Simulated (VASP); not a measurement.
## Results of a VASP single-point calculation on K2S (strained antifluorite)

POSCAR

```
S  K
 1.0000000000000000
     0.2369472718000000    3.7545662808000002    3.7545662808000002
     3.7545662808000002    0.2369472718000000    3.7545662808000002
     3.7545662808000002    3.7545662808000002    0.2369472718000000
 S   K
   1   2
Cartesian
  0.0000000000000000 -0.0000000000000000  0.0000000000000000
  1.8935865550201423  1.8935865550201423  1.8935865550201423
  5.8524932783798578  5.8524932783798578  5.8524932783798569
```

```yaml
gap_between_bands_v_and_c: 2.82 eV
least_direct_gap: 3.05 eV
```

Band v is the last that the valence electrons fill when counted band by band, and c is the next. Levels in eV from the top of v:

```json
{"point": "Γ", "v−1": "-0.23", "v": "-0.23", "c": "2.82", "c+1": "5.93"}
{"point": "X", "v−1": "-0.11", "v": "0.00", "c": "3.66", "c+1": "5.91"}
{"point": "K", "v−1": "-0.30", "v": "-0.02", "c": "3.87", "c+1": "6.03"}
{"point": "L", "v−1": "-0.07", "v": "-0.07", "c": "5.06", "c+1": "5.74"}
{"point": "W", "v−1": "-0.44", "v": "-0.07", "c": "3.88", "c+1": "6.24"}
```

**Question.** Which of these levels of theory gave these results?
A. PBE
B. PBE with spin–orbit coupling
C. HSE06
D. r²SCAN
E. PBEsol
F. PBE0
G. LDA

**Answer.** D.

The INCAR was:

```
NELM = 120
LASPH = .TRUE.
ENCUT = 520
EDIFF = 1E-7
LWAVE = .FALSE.
IBRION = -1
ISMEAR = 0
PREC = Accurate
METAGGA = R2SCAN
NBANDS = 19
NSW = 0
ISIF = 2
LREAL = .FALSE.
ALGO = Normal
SIGMA = 0.01
LCHARG = .FALSE.
```

Run time: the r2SCAN single point behind this (3 atoms in its input) took 3.6 min of wall time on one MPI rank of Intel Xeon Platinum 8488C. Launch command: `mpirun -np 1 vasp_std`. The host was shared with other jobs, which can slow a run.
